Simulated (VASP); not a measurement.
# Sc3IrC4 (P1) in VASP: further runs

Runs on Sc3IrC4. Level: PBE. Tasks: single point.

All numbers are computed with VASP 6.6.1; they aren't measurements. Logs are shortened: lines on timing, memory, paths and dates and some standing lists are left out, and cuts for length are marked.

## 1. The crystal as given

The typed cell holds 8 atoms: a = 4.523 Å, b = 3.332 Å, c = 6.724 Å, α = 77.02°, β = 67.95°, γ = 88.73°.

The cell was built by a generator and needn't be a form met in nature.

## 2. Single point, PBE

Contents of INCAR:

```
SYSTEM = Sc3IrC4
ALGO = Normal ; EDIFF = 1E-6
ENCUT = 520 ; GGA = PE
ISIF = 2 ; ISMEAR = 0
LASPH = .TRUE. ; LCHARG = .FALSE.
LREAL = .FALSE. ; LWAVE = .FALSE.
NBANDS = 39 ; NELM = 80
PREC = Accurate ; SIGMA = 0.1
```

Contents of KPOINTS:

```
k-points
0
G
  4 5 3
  0 0 0
```

Contents of POSCAR:

```
Sc3IrC4
1.0
    0.0508120000      4.5218180000     -0.0835300000
    3.3312870000      0.0377410000      0.0565210000
    1.5860890000      2.3949930000     -6.0793170000
Sc Ir C
3 1 4
Direct
    0.5389697196      0.0335674567      0.9693932930
    0.1861655125      0.1839776388      0.6259070213
    0.8112864196      0.8185533137      0.3721486636
    0.0195775083      0.4783424552      0.9868917980
    0.5249844928      0.3830366900      0.2687329287
    0.2246335423      0.3568636335      0.2439237253
    0.4723627921      0.6334111204      0.7351586644
    0.8121213025      0.6607968321      0.6958446821
```

Potentials or basis: VASP PAW PBE potentials, release 64 (Sc_sv, Ir, C).

Started as:

```console
> cat potpaw_PBE.64/Sc_sv/POTCAR potpaw_PBE.64/Ir/POTCAR potpaw_PBE.64/C/POTCAR > POTCAR
> mpirun -np 1 vasp_std > vasp.out
```

OUTCAR:

```text
SYSTEM = Sc3IrC4
   EDIFF = 1E-6
   ENCUT = 520
   GGA = PE
   ISIF = 2
   ISMEAR = 0
   LASPH = .TRUE.
   LREAL = .FALSE.
   NELM = 80
   PREC = Accurate

 ion  position               nearest neighbor table
   1  0.539  0.034  0.969-   6 2.33   7 2.34   7 2.38   8 2.39   8 2.44   5 2.52   5 2.59   6 2.61
                             4 2.71   4 2.73   4 2.84   2 2.94   4 2.97   2 3.22   3 3.31   3 3.35
   2  0.186  0.184  0.626-   5 2.26   8 2.29   8 2.30   7 2.36   7 2.40   6 2.44   4 2.66   4 2.85
                             1 2.94   3 3.09   1 3.22   3 3.22   3 3.24   3 3.26
   3  0.811  0.819  0.372-   8 2.12   7 2.29   5 2.34   5 2.38   6 2.39   6 2.42   4 2.85   4 2.88
                             2 3.09   2 3.22   2 3.24   2 3.26   1 3.31   1 3.35
   4  0.020  0.478  0.987-   7 2.09   6 2.21   5 2.30   8 2.43   2 2.66   1 2.71   1 2.73   1 2.84
                             2 2.85   3 2.85   3 2.88   1 2.97
   5  0.525  0.383  0.269-   6 1.44   2 2.26   4 2.30   3 2.34   3 2.38   1 2.52   1 2.59
   6  0.225  0.357  0.244-   5 1.44   4 2.21   1 2.33   3 2.39   3 2.42   2 2.44   1 2.61
   7  0.472  0.633  0.735-   8 1.46   4 2.09   3 2.29   1 2.34   2 2.36   1 2.38   2 2.40
   8  0.812  0.661  0.696-   7 1.46   3 2.12   2 2.29   2 2.30   1 2.39   4 2.43   1 2.44

  LATTYP: Found a triclinic cell.
 ALAT       =     9.7091969297
 B/A-ratio  =     1.0719952511
 C/A-ratio  =     0.9709610782
 COS(alpha) =     0.0000862139
 COS(beta)  =     0.6264785001
 COS(gamma) =     0.7735784421

  Lattice vectors:

 A1 = (  -3.4329110000,  -9.0813770000,   0.1105390000)
 A2 = (  -5.1781090000,  -6.7241250000,  -6.0252990000)
 A3 = (   1.6943860000,  -6.8790700000,   6.2193680000)

Analysis of symmetry for initial positions (statically):
=====================================================================
 Subroutine PRICEL returns:
 Original cell was already a primitive cell.

 Routine SETGRP: Setting up the symmetry group for a
 triclinic supercell.

 Subroutine GETGRP returns: Found  1 space group operations
 (whereof  1 operations were pure point group operations)
 out of a pool of  2 trial point group operations.

The static configuration has the point symmetry C_1 .

Analysis of symmetry for dynamics (positions and initial velocities):
=====================================================================
 Subroutine PRICEL returns:
 Original cell was already a primitive cell.

 Routine SETGRP: Setting up the symmetry group for a
 triclinic supercell.

 Subroutine GETGRP returns: Found  1 space group operations
 (whereof  1 operations were pure point group operations)
 out of a pool of  2 trial point group operations.

The dynamic configuration has the point symmetry C_1 .

 Subroutine INISYM returns: Found  1 space group operations
 (whereof  1 operations are pure point group operations),
 and found     1 'primitive' translations

----------------------------------------------------------------------------------------

                                     Primitive cell

  volume of cell :      91.3010

  direct lattice vectors                    reciprocal lattice vectors
     0.050812000  4.521818000 -0.083530000    -0.003995650  0.222797024  0.086730114
     3.331287000  0.037741000  0.056521000     0.298895996 -0.001932248  0.077220505
     1.586089000  2.394993000 -6.079317000     0.002833815 -0.003079202 -0.164965898

  length of vectors
     4.522874876  3.331980204  6.723820712     0.239116273  0.308715980  0.165018967

  position of ions in fractional coordinates (direct lattice)
     0.538969720  0.033567457  0.969393293
     0.186165512  0.183977639  0.625907021
     0.811286420  0.818553314  0.372148664
     0.019577508  0.478342455  0.986891798
     0.524984493  0.383036690  0.268732929
     0.224633542  0.356863633  0.243923725
     0.472362792  0.633411120  0.735158664
     0.812121303  0.660796832  0.695844682

  ion indices of the primitive-cell ions
   primitive index   ion index
                 1           1
                 2           2
                 3           3
                 4           4
                 5           5
                 6           6
                 7           7
                 8           8

----------------------------------------------------------------------------------------

 KPOINTS: k-points

Automatic generation of k-mesh.
 Grid dimensions read from file:
 generate k-points for:    4    5    3

 Generating k-lattice:

  Cartesian coordinates                     Fractional coordinates (reciprocal lattice)
    -0.000998912  0.055699256  0.021682529     0.250000000  0.000000000  0.000000000
     0.059779199 -0.000386450  0.015444101     0.000000000  0.200000000  0.000000000
     0.000944605 -0.001026401 -0.054988633     0.000000000  0.000000000  0.333333333

  Length of vectors
     0.059779068  0.061743196  0.055006322

  Shift w.r.t. Gamma in fractional coordinates (k-lattice)
     0.000000000  0.000000000  0.000000000

 Subroutine IBZKPT returns following result:
 ===========================================

 Found     31 irreducible k-points:

 Following reciprocal coordinates:
            Coordinates               Weight
  0.000000  0.000000  0.000000      1.000000
  0.250000 -0.000000 -0.000000      2.000000
  0.500000 -0.000000 -0.000000      1.000000
 -0.000000  0.200000 -0.000000      2.000000
  0.250000  0.200000 -0.000000      2.000000
  0.500000  0.200000 -0.000000      2.000000
[... 16 lines left out ...]
 -0.250000  0.400000  0.333333      2.000000
  0.000000 -0.400000  0.333333      2.000000
 [... further k-points ...]
   k-points           NKPTS =     31   k-points in BZ     NKDIM =     31   number of bands    NBANDS=     39
   number of dos      NEDOS =    301   number of ions     NIONS =      8
   total plane-waves  NPLWV =  50400
   dimension x,y,z NGX =    36 NGY =   28 NGZ =   50
   dimension x,y,z NGXF=    72 NGYF=   56 NGZF=  100
   ions per type =               3   1   4
   NGX,Y,Z   is equivalent  to a cutoff of  13.23, 13.97, 12.36 a.u.
   NGXF,Y,Z  is equivalent  to a cutoff of  26.46, 27.94, 24.72 a.u.
 SYSTEM =  Sc3IrC4
   PREC   = accura    normal or accurate (medium, high low for compatibility)
   ISTART =      0    job   : 0-new  1-cont  2-samecut
   ICHARG =      2    charge: 1-file 2-atom 10-const
   ISPIN  =      1    spin polarized calculation?
   LNONCOLLINEAR =      F non collinear calculations
   LSORBIT =      F    spin-orbit coupling
   LASPH  =      T    aspherical Exc in radial PAW
   ENCUT  =  520.0 eV  38.22 Ry    6.18 a.u.   8.41  6.20 12.50*2*pi/ulx,y,z
   NELM   =     80;   NELMIN=  2; NELMDL= -5     # of ELM steps
   EDIFF  = 0.1E-05   stopping-criterion for ELM
   LREAL  =      F    real-space projection
   EDIFFG = 0.1E-04   stopping-criterion for IOM
   NSW    =      0    number of steps for IOM
   IBRION =     -1    ionic relax: 0-MD 1-quasi-New 2-CG
   NFREE  =      0    steps in history (QN), initial steepest desc. (CG)
   ISIF   =      2    stress and relaxation
   ISYM   =      2    0-nonsym 1-usesym 2-fastsym
   POTIM  = 0.5000    time-step for ionic-motion
   TEBEG  =    0.0;   TEEND  =   0.0 temperature during run
   PSTRESS=    0.0 pullay stress
   NELECT =      58.0000    total number of electrons
   NUPDOWN=      -1.0000    fix difference up-down
   EMIN   =  10.00;   EMAX   =-10.00  energy-range for DOS
   EFERMI =   0.00;   METHOD = LEGACY
   ISMEAR =     0;   SIGMA  =   0.10  broadening in eV -4-tet -1-fermi 0-gaus
   EFERMI_NEDOS =   21; number of points for ismear=-14 and -15
   IALGO  =     38    algorithm
   IMIX   =      4    mixing-type and parameters
     AMIX     =   0.40;   BMIX     =  1.00
     AMIX_MAG =   1.60;   BMIX_MAG =  1.00
  volume/ion in A,a.u.               =      11.41        77.02
  Fermi-wavevector in a.u.,A,eV,Ry     =   1.407318  2.659446 26.946940  1.980544
  Thomas-Fermi vector in A             =   2.529589
   LORBIT       =      0    0 simple, 1 ext, 2 COOP (PROOUT), +10 PAW based schemes
   GGA     = PE    functional components
   LHFCALC =     F    Hartree Fock is set to
   AEXX    =    0.0000 exact exchange contribution
   IVDW    =     0    specifies the selected vdW correction
   LEPSILON=     F    determine dielectric tensor
   LRPA    =     F    only Hartree local field effects (RPA)
 non-spin polarized calculation
 Gauss-broadening in eV      SIGMA  =   0.10
  energy-cutoff  :      520.00
  volume of cell :       91.30
 maximum number of plane-waves:      2475
 NGX is ok and might be reduce to    36
   NGX = 17   NGY = 13   NGZ = 25

 number of electron      58.0000001 magnetization

 Free energy of the ion-electron system (eV)
  ---------------------------------------------------
  ext. energy  EPLUGINS =         0.00000000
  ---------------------------------------------------
  free energy    TOTEN  =       -67.45085698 eV

  energy without entropy =      -67.42833418  energy(sigma->0) =      -67.43959558

 E-fermi :   7.2446     XC(G=0): -12.1519

 val. band max:        7.2425984849   @ k =  -0.2500   0.4000  -0.0000
 cond. band min:       7.2653132011   @ k =   0.0000   0.0000   0.0000
 fundamental gap:      0.0227147161
 Fermi energy:         7.2445669603

 k-point     1 :       0.0000    0.0000    0.0000
  band No.  band energies     occupation
      1     -41.7975      2.00000
      2     -41.6141      2.00000
      3     -41.4682      2.00000
      4     -20.6427      2.00000
      5     -20.5112      2.00000
      6     -20.4602      2.00000
[... 31 lines left out ...]
     38      11.0378      0.00000
     39      11.3575      0.00000

 k-point     2 :       0.2500   -0.0000   -0.0000
  band No.  band energies     occupation
      1     -41.7952      2.00000
      2     -41.6117      2.00000
      3     -41.4717      2.00000
      4     -20.6691      2.00000
      5     -20.5180      2.00000
      6     -20.5050      2.00000
[... 913 lines left out ...]
     38      11.2056      0.00000
     39      11.5040      0.00000

 k-point    24 :       0.0000   -0.4000    0.3333
  band No.  band energies     occupation
      1     -41.7780      2.00000
      2     -41.5933      2.00000
      3     -41.4567      2.00000
      4     -20.7663      2.00000
      5     -20.5725      2.00000
      6     -20.5088      2.00000
[... 31 lines left out ...]
     38      11.4668      0.00000
     39      11.6196      0.00000

 [... further k-points ...]

------------------------ aborting loop because EDIFF is reached ----------------------------------------

  FORCE on cell =-STRESS in cart. coord.  units (eV):
  Direction    XX          YY          ZZ          XY          YZ          ZX
  --------------------------------------------------------------------------------------
  -------------------------------------------------------------------------------------
  Total        4.9223095      2.4761925      5.1911986     -1.8128164      3.0338660     -2.0997210
  in kB       86.3781386     43.4529559     91.0966830    -31.8118361     53.2391748    -36.8465226
  external PRESSURE =      73.6425925 kB  Pullay stress =       0.0000000 kB

 VOLUME and BASIS-vectors are now :
 -----------------------------------------------------------------------------
  energy-cutoff  :      520.00
  volume of cell :       91.30
      direct lattice vectors                 reciprocal lattice vectors
     0.050812000  4.521818000 -0.083530000    -0.003995650  0.222797024  0.086730114
     3.331287000  0.037741000  0.056521000     0.298895996 -0.001932248  0.077220505
     1.586089000  2.394993000 -6.079317000     0.002833815 -0.003079202 -0.164965898

 POSITION                                       TOTAL-FORCE (eV/Angst)
 -----------------------------------------------------------------------------------
      1.67675      4.76008     -5.93637        -0.906217     -0.208020     -0.879065
      1.61509      2.34779     -3.81024        -0.351888      0.311356      1.516320
      3.35832      4.59068     -2.28391        -0.210266      0.181273      1.121580
      3.15979      2.47018     -5.97423         1.637815     -0.026798     -1.124225
      1.72892      3.03195     -1.65591        -0.556938     -0.289334      2.160578
      1.58711      1.61342     -1.48148         0.512909     -0.194156     -0.569344
      3.30010      3.92054     -4.47292         0.139801      0.168718      0.828084
      3.34624      5.36375     -4.26075        -0.265217      0.056961     -3.053929
 -----------------------------------------------------------------------------------
    total drift:                                0.000163      0.000353      0.000299

  FREE ENERGIE OF THE ION-ELECTRON SYSTEM (eV)
  ---------------------------------------------------
  free  energy   TOTEN  =       -67.4508569821 eV

  energy  without entropy=      -67.4283341785  energy(sigma->0) =      -67.43959558
```

Wall time 1.8 min (1 thread of Intel Xeon Platinum 8559C (Emerald Rapids), shared host); peak memory 0.27 GiB.

Results:

```
Free energy            : -67.4509 eV
Pressure               : 7.4 GPa
Largest force          : 3.066 eV/Å
Band gap on the k mesh : none (metal or under the smearing width)
```

Forces on the atoms (eV/Å):
```
Sc  -0.906 -0.208 -0.879
Sc  -0.352  0.311  1.516
Sc  -0.210  0.181  1.122
Ir   1.638 -0.027 -1.124
C   -0.557 -0.289  2.161
C    0.513 -0.194 -0.569
C    0.140  0.169  0.828
C   -0.265  0.057 -3.054
```

Caveat: the k mesh is coarse (spacing up to 0.39 Å⁻¹), so the values aren't converged; forces of over 1 eV/Å show positions far from the minimum, so gaps and moduli don't describe the material at rest.

(Continued in part 2 of 2.)
